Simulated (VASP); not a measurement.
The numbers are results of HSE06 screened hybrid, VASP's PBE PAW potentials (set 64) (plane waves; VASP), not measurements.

Input for VASP

**INCAR**
```
ENCUT  =  400
LCHARG  =  F
ALGO  =  Normal
HFSCREEN  =  0.2
PRECFOCK  =  Fast
LASPH  =  T   ! aspherical one-centre terms
EDIFF  =  1E-5   ! SCF stop (eV)
AEXX  =  0.25
SIGMA  =  0.05
PREC  =  Normal
SYSTEM  =  La36O53
NUPDOWN  =  1
NELMIN  =  4
LMAXMIX  =  6   ! l cut-off of mixed one-centre charges
LORBIT  =  10
LREAL  =  Auto   ! projection in real space or not
NELM  =  50   ! most electronic steps
ISPIN  =  2
LWAVE  =  F
ISYM  =  0
ISMEAR  =  0   ! Gaussian
ISIF  =  0
NELECT  =  715.0
GGA  =  PE   ! PBE
LHFCALC  =  T
```

### POSCAR
```
La36O53
1
   11.8208521095     0.0000000000     0.0000000000
   -5.9104260547    10.2371572038     0.0000000000
    0.0000000000     0.0000000000    12.3173448209
La O
36 53
Direct
  0.2186282806   0.1057389049   0.3732012326
  0.1106660751   0.2221133808   0.1236786926
  0.2214271257   0.1105651727   0.8770703779
  0.1056663197   0.2191341095   0.6265481422
  0.2206976093   0.4474390735   0.3734777849
  0.1113168354   0.5561080780   0.1235242185
  0.2220239465   0.4446579401   0.8755335221
  0.1119662997   0.5552707590   0.6238550788
  0.2228672663   0.7773954334   0.3762247379
  0.1105964020   0.8882015532   0.1235307376
  0.2222784530   0.7775858345   0.8758899655
  0.1107514961   0.8885129637   0.6242160015
  0.5554636175   0.1113897190   0.3764228906
  0.4447574790   0.2220101957   0.1242421338
  0.5559473663   0.1109171374   0.8762838180
  0.4456152083   0.2186133929   0.6274521420
  0.5608487049   0.4451907196   0.3739319195
  0.4445345938   0.5557756402   0.1246489470
  0.5561136493   0.4442664340   0.8766802258
  0.4468295806   0.5591078472   0.6268632341
  0.5544991692   0.7761962196   0.3761551118
  0.4442612342   0.8884779234   0.1241446121
  0.5553432241   0.7779817732   0.8761267952
  0.4439542569   0.8878828752   0.6238463319
  0.8893620830   0.1112608189   0.3758361019
  0.7775725313   0.2223650813   0.1241250673
  0.8883967229   0.1107397922   0.8762671558
  0.7776610419   0.2226100555   0.6238085742
  0.8886133319   0.4438489347   0.3762192724
  0.7782919325   0.5554453951   0.1235922503
  0.8888241401   0.4445648119   0.8759320155
  0.7778471331   0.5550570392   0.6241581262
  0.8887076583   0.7781683113   0.3762067454
  0.7780160811   0.8891314500   0.1242201648
  0.8891089615   0.7779035338   0.8758555996
  0.7777763746   0.8885856879   0.6238528067
  0.2226296927   0.1110687359   0.1759207232
  0.1123346571   0.2236803876   0.3228501965
  0.9999561710   0.9999276487   0.0000248119
  0.2215836934   0.1109473731   0.6783926091
  0.1104920857   0.2221656700   0.8243486163
  0.9997978179   0.9996937560   0.4999878267
  0.2222535696   0.4444305411   0.1759271529
  0.1099136866   0.5556465812   0.3227999722
  0.9999513050   0.3332612397   0.0000251596
  0.2216955738   0.4425463663   0.6761159163
  0.1106542436   0.5554092380   0.8233722931
  0.9989145769   0.3331060010   0.4993208875
  0.2219173403   0.7781387537   0.1766366919
  0.1105557975   0.8869159546   0.3226713412
  0.9999889519   0.6667430897   0.0002172924
  0.2220420021   0.7779566754   0.6767884954
  0.1110587016   0.8883683209   0.8234387697
  0.9999816055   0.6668290515   0.5000614302
  0.5551241685   0.1108345308   0.1768944696
  0.4420773387   0.2212645760   0.3249418111
  0.3334077914   0.0001154914   0.0001389340
  0.5555629982   0.1103502452   0.6770446376
  0.4437257590   0.2212214387   0.8241154602
  0.3326464809   0.9993412759   0.5005875396
  0.5556066443   0.4441396860   0.1759668176
  0.4449216622   0.5528862722   0.3250670891
  0.3334382603   0.3332937045   0.0001702291
  0.5552653919   0.4430172348   0.6778234490
  0.4447847823   0.5553649868   0.8231247125
  0.5559193998   0.7776267089   0.1769494029
  0.4448360100   0.8894790737   0.3233357904
  0.3334869479   0.6667365395   0.9999554741
  0.5560397239   0.7776566819   0.6767714481
  0.4445311985   0.8891699735   0.8233009530
  0.3335074441   0.6674629564   0.5000645813
  0.8885969377   0.1113670405   0.1767603313
  0.7780498142   0.2218171464   0.3232546822
  0.6666421668   0.9999893371   0.9999451680
  0.8876537504   0.1106631564   0.6770965715
  0.7781165956   0.2222797114   0.8232623654
  0.6667557957   0.0000436952   0.4998559821
  0.8894104711   0.4446509905   0.1766305042
  0.7797739677   0.5569087808   0.3226775577
  0.6665010250   0.3332014952   0.9999655199
  0.8893084122   0.4445009667   0.6767838426
  0.7784315871   0.5561909011   0.8235560821
  0.6674843587   0.3334694028   0.4998221688
  0.8885696852   0.7772131472   0.1766119563
  0.7771281924   0.8886406717   0.3233938329
  0.6665987396   0.6666498348   0.0000791841
  0.8887535344   0.7774884167   0.6767561478
  0.7775678552   0.8886613693   0.8233177030
  0.6670884509   0.6666731833   0.5009148807
```

KPOINTS:
```
Automatic mesh
0
gamma
1 1 1
0 0 0
```

POTCAR, in this order: La O (PBE.64 set). Program: vasp_gam. Read from the step before: WAVECAR. The INCAR's line for the spin-polarised start is left out here.

What VASP printed:

OUTCAR:
```
 ion  position               nearest neighbor table
   1  0.219  0.106  0.373-  50 2.33  56 2.36  38 2.38  37 2.43  42 2.73  60 2.75
   2  0.111  0.222  0.124-  43 2.37  72 2.37  37 2.37  38 2.45  45 2.73  39 2.74  63 2.74
   3  0.221  0.111  0.877-  59 2.37  53 2.37  41 2.37  40 2.45  39 2.73  57 2.74  63 2.74
   4  0.106  0.219  0.627-  75 2.32  46 2.37  40 2.38  41 2.44  42 2.73  48 2.75
   5  0.221  0.447  0.373-  44 2.33  62 2.37  38 2.37  43 2.43  71 2.74  48 2.75
   6  0.111  0.556  0.124-  78 2.36  49 2.37  43 2.37  44 2.45  51 2.73  68 2.74  45 2.74
   7  0.222  0.445  0.876-  47 2.36  41 2.36  65 2.37  46 2.46  68 2.74  45 2.74  63 2.75
   8  0.112  0.555  0.624-  46 2.37  81 2.37  52 2.37  47 2.46  71 2.73  48 2.74  54 2.75
   9  0.223  0.777  0.376-  44 2.36  67 2.36  50 2.36  49 2.46  71 2.72  60 2.74  54 2.74
  10  0.111  0.888  0.124-  49 2.36  84 2.37  37 2.37  50 2.45  51 2.73  39 2.74  57 2.74
  11  0.222  0.778  0.876-  53 2.36  47 2.36  70 2.37  52 2.45  68 2.74  51 2.74  57 2.74
  12  0.111  0.889  0.624-  52 2.36  87 2.36  40 2.37  53 2.45  60 2.73  54 2.74  42 2.74
  13  0.555  0.111  0.376-  67 2.36  73 2.37  56 2.37  55 2.46  83 2.73  77 2.74  60 2.75
  14  0.445  0.222  0.124-  55 2.36  37 2.36  61 2.36  56 2.47  80 2.74  57 2.74  63 2.74
  15  0.556  0.111  0.876-  70 2.36  76 2.37  59 2.37  58 2.45  74 2.73  80 2.74  57 2.74
  16  0.446  0.219  0.627-  58 2.32  40 2.38  64 2.38  59 2.42  60 2.74  83 2.76
  17  0.561  0.445  0.374-  79 2.33  62 2.37  56 2.37  61 2.44  83 2.72  89 2.76
  18  0.445  0.556  0.125-  66 2.36  43 2.36  61 2.37  62 2.47  86 2.74  68 2.74  63 2.75
  19  0.556  0.444  0.877-  82 2.37  65 2.37  59 2.37  64 2.45  80 2.73  86 2.74  63 2.74
  20  0.447  0.559  0.627-  69 2.32  64 2.38  46 2.38  65 2.42  89 2.74  71 2.76
  21  0.554  0.776  0.376-  85 2.37  62 2.37  67 2.37  66 2.45  71 2.73  89 2.74  77 2.75
  22  0.444  0.888  0.124-  49 2.37  55 2.37  66 2.37  67 2.45  68 2.74  57 2.74  74 2.74
  23  0.555  0.778  0.876-  70 2.36  88 2.37  65 2.37  69 2.46  68 2.74  74 2.74  86 2.74
  24  0.444  0.888  0.624-  52 2.36  69 2.37  58 2.37  70 2.46  71 2.72  60 2.74  77 2.74
  25  0.889  0.111  0.376-  73 2.36  85 2.37  38 2.37  72 2.45  48 2.73  42 2.74  77 2.74
  26  0.778  0.222  0.124-  72 2.36  78 2.37  55 2.37  73 2.45  80 2.74  45 2.74  74 2.74
  27  0.888  0.111  0.876-  41 2.36  76 2.36  88 2.37  75 2.45  74 2.73  39 2.74  45 2.74
  28  0.778  0.223  0.624-  81 2.36  75 2.36  58 2.37  76 2.46  83 2.73  48 2.74  77 2.74
  29  0.889  0.444  0.376-  44 2.36  73 2.36  79 2.37  78 2.46  48 2.72  83 2.73  54 2.75
  30  0.778  0.555  0.124-  84 2.36  78 2.36  61 2.37  79 2.45  51 2.73  80 2.74  86 2.74
  31  0.889  0.445  0.876-  47 2.36  82 2.36  76 2.37  81 2.45  80 2.74  51 2.74  45 2.74
  32  0.778  0.555  0.624-  81 2.36  87 2.37  64 2.37  82 2.46  89 2.74  83 2.74  54 2.74
  33  0.889  0.778  0.376-  79 2.36  85 2.36  50 2.37  84 2.46  42 2.73  89 2.74  54 2.74
  34  0.778  0.889  0.124-  66 2.36  72 2.37  84 2.37  85 2.45  39 2.74  74 2.74  86 2.74
  35  0.889  0.778  0.876-  82 2.36  53 2.36  88 2.37  87 2.45  39 2.74  51 2.74  86 2.74
  36  0.778  0.889  0.624-  69 2.36  87 2.36  75 2.37  88 2.46  89 2.73  42 2.74  77 2.74
  37  0.223  0.111  0.176-  14 2.36  10 2.37   2 2.37   1 2.43
  38  0.112  0.224  0.323-  25 2.37   5 2.37   1 2.38   2 2.45
  39  1.000  1.000  0.000-   3 2.73   2 2.74  10 2.74  34 2.74  35 2.74  27 2.74
  40  0.222  0.111  0.678-  12 2.37  16 2.38   4 2.38   3 2.45
  41  0.110  0.222  0.824-  27 2.36   7 2.36   3 2.37   4 2.44
  42  1.000  1.000  0.500-   1 2.73  33 2.73   4 2.73  36 2.74  25 2.74  12 2.74
  43  0.222  0.444  0.176-  18 2.36   2 2.37   6 2.37   5 2.43
  44  0.110  0.556  0.323-   5 2.33  29 2.36   9 2.36   6 2.45
  45  1.000  0.333  0.000-   2 2.73  27 2.74   6 2.74  26 2.74   7 2.74  31 2.74
  46  0.222  0.443  0.676-   8 2.37   4 2.37  20 2.38   7 2.46
  47  0.111  0.555  0.823-  31 2.36   7 2.36  11 2.36   8 2.46
  48  0.999  0.333  0.499-  29 2.72  25 2.73  28 2.74   8 2.74   5 2.75   4 2.75
  49  0.222  0.778  0.177-  10 2.36   6 2.37  22 2.37   9 2.46
  50  0.111  0.887  0.323-   1 2.33   9 2.36  33 2.37  10 2.45
  51  1.000  0.667  0.000-  10 2.73  30 2.73   6 2.73  35 2.74  31 2.74  11 2.74
  52  0.222  0.778  0.677-  12 2.36  24 2.36   8 2.37  11 2.45
  53  0.111  0.888  0.823-  35 2.36  11 2.36   3 2.37  12 2.45
  54  1.000  0.667  0.500-  12 2.74  32 2.74  33 2.74   9 2.74  29 2.75   8 2.75
  55  0.555  0.111  0.177-  14 2.36  22 2.37  26 2.37  13 2.46
  56  0.442  0.221  0.325-   1 2.36  17 2.37  13 2.37  14 2.47
  57  0.333  0.000  0.000-   3 2.74  14 2.74  10 2.74  15 2.74  22 2.74  11 2.74
  58  0.556  0.110  0.677-  16 2.32  28 2.37  24 2.37  15 2.45
  59  0.444  0.221  0.824-  15 2.37   3 2.37  19 2.37  16 2.42
  60  0.333  0.999  0.501-  12 2.73  16 2.74  24 2.74   9 2.74  13 2.75   1 2.75
  61  0.556  0.444  0.176-  14 2.36  18 2.37  30 2.37  17 2.44
  62  0.445  0.553  0.325-  17 2.37  21 2.37   5 2.37  18 2.47
  63  0.333  0.333  0.000-   3 2.74  19 2.74   2 2.74  14 2.74  18 2.75   7 2.75
  64  0.555  0.443  0.678-  32 2.37  16 2.38  20 2.38  19 2.45
  65  0.445  0.555  0.823-   7 2.37  23 2.37  19 2.37  20 2.42
  66  0.556  0.778  0.177-  18 2.36  34 2.36  22 2.37  21 2.45
  67  0.445  0.889  0.323-   9 2.36  13 2.36  21 2.37  22 2.45
  68  0.333  0.667  1.000-  23 2.74   6 2.74  22 2.74  11 2.74   7 2.74  18 2.74
  69  0.556  0.778  0.677-  20 2.32  36 2.36  24 2.37  23 2.46
  70  0.445  0.889  0.823-  15 2.36  23 2.36  11 2.37  24 2.46
  71  0.334  0.667  0.500-  24 2.72   9 2.72  21 2.73   8 2.73   5 2.74  20 2.76
  72  0.889  0.111  0.177-  26 2.36  34 2.37   2 2.37  25 2.45
  73  0.778  0.222  0.323-  25 2.36  29 2.36  13 2.37  26 2.45
  74  0.667  1.000  1.000-  15 2.73  27 2.73  23 2.74  34 2.74  26 2.74  22 2.74
...
```

OSZICAR:
```
       N       E                     dE             d eps       ncg     rms          rms(c)
DAV:   1    -0.859508779879E+03   -0.85951E+03   -0.51831E+01  2832   0.268E+01    0.431E+00
DAV:   2    -0.859395664158E+03    0.11312E+00   -0.32107E+00  2976   0.563E+00    0.280E+00
DAV:   3    -0.859101931234E+03    0.29373E+00   -0.14629E+00  3032   0.314E+00    0.181E+00
DAV:   4    -0.859120719313E+03   -0.18788E-01   -0.32210E-01  3304   0.138E+00    0.133E+00
DAV:   5    -0.859109359843E+03    0.11359E-01   -0.65935E-02  3376   0.663E-01    0.626E-01
DAV:   6    -0.859109518222E+03   -0.15838E-03   -0.18086E-02  3240   0.335E-01    0.350E-01
DAV:   7    -0.859109248032E+03    0.27019E-03   -0.43998E-03  3456   0.192E-01    0.241E-01
DAV:   8    -0.859109252670E+03   -0.46372E-05   -0.17406E-03  3456   0.111E-01    0.163E-01
DAV:   9    -0.859109277275E+03   -0.24606E-04   -0.48323E-04  3088   0.669E-02    0.105E-01
DAV:  10    -0.859109293061E+03   -0.15786E-04   -0.13934E-04  2208   0.379E-02    0.663E-02
DAV:  11    -0.859109307881E+03   -0.14820E-04   -0.54202E-05  1736   0.248E-02    0.412E-02
DAV:  12    -0.859109318529E+03   -0.10647E-04   -0.17322E-05  1368   0.206E-02    0.254E-02
DAV:  13    -0.859109325930E+03   -0.74012E-05   -0.11178E-05  1224   0.173E-02
   1 F= -.85910933E+03 E0= -.85910933E+03  d E =-.829424E-07  mag=     1.0000
```

### OUTCAR
```
------------------------ aborting loop because EDIFF is reached ----------------------------------------
  volume of cell :     1490.55
      direct lattice vectors                 reciprocal lattice vectors
    11.820852110  0.000000000  0.000000000     0.084596270  0.048841684  0.000000000
    -5.910426055 10.237157204  0.000000000     0.000000000  0.097683369  0.000000000
     0.000000000  0.000000000 12.317344821     0.000000000  0.000000000  0.081186328
 POSITION                                       TOTAL-FORCE (eV/Angst)
 -----------------------------------------------------------------------------------
      1.95941      1.08247      4.59685        -0.042641      0.059355     -0.114951
     -0.00462      2.27381      1.52339         0.058823     -0.022743      0.172736
      1.96397      1.13187     10.80318        -0.013559      0.007450     -0.155655
     -0.04611      2.24331      7.71741         0.161285     -0.043890      0.124599
     -0.03572      4.58050      4.60025         0.051008      0.006068     -0.170817
     -1.97098      5.69297      1.52149         0.065860      0.042004      0.105244
     -0.00361      4.55203     10.78425         0.070765      0.053439     -0.050771
     -1.95835      5.68439      7.68424         0.045565      0.036884      0.116314
     -1.96026      7.95832      4.63409         0.030309     -0.006799     -0.128984
     -3.94231      9.09266      1.52157        -0.038736      0.019519      0.108503
     -1.96834      7.96027     10.78864         0.083544     -0.009943     -0.106172
     -3.94231      9.09585      7.68868        -0.012283      0.135978      0.087013
      5.90769      1.14031      4.63653        -0.039038      0.054288     -0.164219
      3.94524      2.27275      1.53033        -0.008616      0.029112      0.138317
      5.91620      1.13548     10.79349        -0.016129      0.043492     -0.016045
      3.97545      2.23798      7.72854        -0.066015      0.110644      0.081960
      3.99844      4.55749      4.60585        -0.032750     -0.052031     -0.147112
      1.96991      5.68956      1.53534        -0.050821     -0.022774      0.106363
      3.94793      4.54803     10.79837        -0.014106     -0.066580     -0.143102
      1.97734      5.72367      7.72129        -0.042820     -0.042135      0.090964
      1.96700      7.94604      4.63323        -0.058742     -0.019414     -0.145565
      0.00026      9.09549      1.52913        -0.027801     -0.091865      0.181162
      1.96643      7.96432     10.79156        -0.035127     -0.058719     -0.019342
      0.00015      9.08940      7.68413        -0.028606     -0.062786      0.057129
      9.85542      1.13899      4.62930         0.074256      0.004176     -0.138885
      7.87730      2.27639      1.52889        -0.057069      0.055364      0.164359
      9.84709      1.13366     10.79328         0.008865     -0.034816     -0.009634
      7.87690      2.27889      7.68367        -0.048845      0.029609      0.051175
      7.88083      4.54375      4.63402        -0.040863     -0.033413     -0.119139
      5.91715      5.68618      1.52233         0.004299     -0.032697      0.103934
      7.87909      4.55108     10.78916        -0.027287     -0.068296     -0.100252
      5.91419      5.68221      7.68797        -0.103422     -0.072261      0.102719
      5.90598      7.96623      4.63387         0.026162      0.040295     -0.115683
      3.94167      9.10218      1.53006         0.069172     -0.019489      0.149167
      5.91228      7.96352     10.78822        -0.042641      0.064514     -0.082390
      3.94206      9.09659      7.68421         0.062739     -0.010916      0.044746
      1.97521      1.13703      2.16688         0.038459     -0.015522     -0.110761
      0.00584      2.28985      3.97666         0.026434      0.059465      0.014667
      5.91034     10.23642      0.00031        -0.020169     -0.019421     -0.027129
      1.96356      1.13579      8.35600         0.073949      0.106599     -0.045051
     -0.00698      2.27434     10.15379        -0.048948      0.061614      0.076149
      5.90985     10.23402      6.15852        -0.063861     -0.079078      0.008325
      0.00045      4.54971      2.16696        -0.031678     -0.082597     -0.085605
     -1.98483      5.68824      3.97604        -0.212918      0.017942     -0.004512
      9.85056      3.41165      0.00031        -0.022571     -0.004919     -0.016273
      0.00499      4.53042      8.32795         0.037586     -0.046630      0.029621
     -1.97468      5.68581     10.14176        -0.101821     -0.051648     -0.002368
      9.83922      3.41006      6.15031        -0.080352     -0.006030      0.064632
     -1.97588      7.96593      2.17570        -0.069306      0.037588     -0.069486
     -3.93519      9.07950      3.97445         0.051451     -0.182941     -0.018560
      7.87999      6.82555      0.00268         0.003817     -0.000159     -0.007704
     -1.97333      7.96406      8.33624        -0.084805     -0.009648     -0.008052
     -3.93783      9.09437     10.14258         0.066711     -0.085745      0.046466
      7.87939      6.82643      6.15943         0.005228     -0.010797      0.054990
      5.90696      1.13463      2.17887         0.056576     -0.125096     -0.024733
      3.91796      2.26512      4.00242        -0.019518      0.028409     -0.079520
      3.94048      0.00118      0.00171         0.013403     -0.040193     -0.022448
      5.91501      1.12967      8.33939         0.193457     -0.205009      0.050390
      3.93770      2.26468     10.15091        -0.005470     -0.043021      0.124468
     -1.97437     10.23041      6.16591         0.059775     -0.100892      0.024059
      3.94269      4.54673      2.16744        -0.032333      0.074275     -0.067981
      1.99156      5.65998      4.00396         0.023008     -0.035375     -0.064783
      1.97162      3.41198      0.00210        -0.011538     -0.002522     -0.033422
      3.94529      4.53524      8.34899        -0.134534      0.056059     -0.028924
      1.97529      5.68536     10.13871         0.084698     -0.023276      0.143484
      1.97534      7.96069      2.17955         0.094103      0.087834     -0.020462
      0.00114      9.10574      3.98264         0.048770      0.126743      0.042223
      0.00140      6.82549     12.31680        -0.011947      0.029359     -0.035583
      1.97658      7.96099      8.33603         0.068107      0.283114      0.058618
     -0.00064      9.10257     10.14088         0.027029      0.107985      0.022200
     -0.00265      6.83292      6.15947        -0.057207      0.062994      0.015267
      9.84575      1.14008      2.17722        -0.109251      0.021826     -0.045078
      7.88618      2.27078      3.98164         0.047996     -0.082202      0.009476
      1.96992     10.23705     12.31667         0.003450     -0.002250     -0.026929
      9.83876      1.13288      8.34003        -0.249902     -0.048900      0.048843
      7.88423      2.27551     10.14041         0.052488     -0.049323      0.026680
      7.88136      0.00045      6.15690        -0.001554     -0.004400      0.039426
      7.88551      4.55196      2.17562         0.083038      0.035388     -0.069900
      5.92602      5.70116      3.97453         0.096087      0.142512     -0.009094
      5.90925      3.41104     12.31692         0.038474      0.003204     -0.027455
      7.88519      4.55043      8.33618         0.099495      0.077644     -0.011234
      5.91440      5.69381     10.14402         0.025247      0.070845      0.016087
      5.91929      3.41378      6.15648         0.107293     -0.002466      0.020714
      5.90999      7.95645      2.17539        -0.017787     -0.073787     -0.053618
      3.93407      9.09715      3.98335        -0.098440     -0.040573      0.025093
      3.93958      6.82460      0.00098         0.010347      0.019081     -0.027338
      5.91054      7.95927      8.33584         0.007242     -0.109423      0.005626
      3.93915      9.09737     10.14109        -0.090536     -0.039815      0.019580
      3.94523      6.82484      6.16994         0.067986      0.092559     -0.000772
 -----------------------------------------------------------------------------------
    total drift:                                0.006019     -0.000858      0.002246
  FREE ENERGIE OF THE ION-ELECTRON SYSTEM (eV)
  ---------------------------------------------------
  free  energy   TOTEN  =      -859.1093259300 eV

  energy  without entropy=     -859.1093258470  energy(sigma->0) =     -859.10932589

  exchange ACFDT corr.  =         0.00000000  see jH, gK, PRB 81, 115126

 total charge

# of ion       s       p       d       f       tot
...
```
(Selected blocks of OUTCAR.)

This is a single-point run at fixed atoms: the electronic loop converged, but forces of up to 0.3 eV/Å remain.  The cell is charged, with a uniform compensating background. The supercell is sampled at Γ alone, which is coarse: total energies, pressure and levels can be off, energies of defects by several tenths of an eV. The run has a spin-polarised start.

The cell is a supercell with a defect: trigonal La₂O₃ (A-type, P-3m1, the stable phase at room temperature) with one oxygen vacancy (vac_O4), charge -1. The unpaired electron spreads over all La sites, at about 0.01 μB each, as in a conduction-band state, so the energy isn't that of an electron bound at the vacancy. The cell's shape comes from a PBE relaxation.
